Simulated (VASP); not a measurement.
A 71-atom supercell of ZnO (wurtzite) holds N on the O site with a neighbouring Zn vacancy in charge state -1. It is relaxed twice: without spin polarisation (closed shell, 0 μB), and spin-polarised with the total moment held at 2 μB. An open-shell singlet was not tried. Level of theory: PBE GGA, VASP's PBE PAW potentials (set 64) (plane waves; VASP). Numerical set-up: PREC = Normal, LREAL = Auto, ISYM = 0, NELECT = 636.0, EDIFF = 1E-5, 400 eV cut-off, 1×1×1 Γ-centred mesh, Gaussian smearing of 0.050 eV, potentials Zn O N.

The cell is charged, with a uniform compensating background. The supercell is sampled at Γ alone, which is coarse: total energies, pressure and levels can be off, energies of defects by several tenths of an eV.

### Question
Which of these two states lies lower, and by how much?

### Answer
The state with 2 μB lies lower, by 0.28 eV.

The cell is a supercell with a defect, built from ZnO (wurtzite).
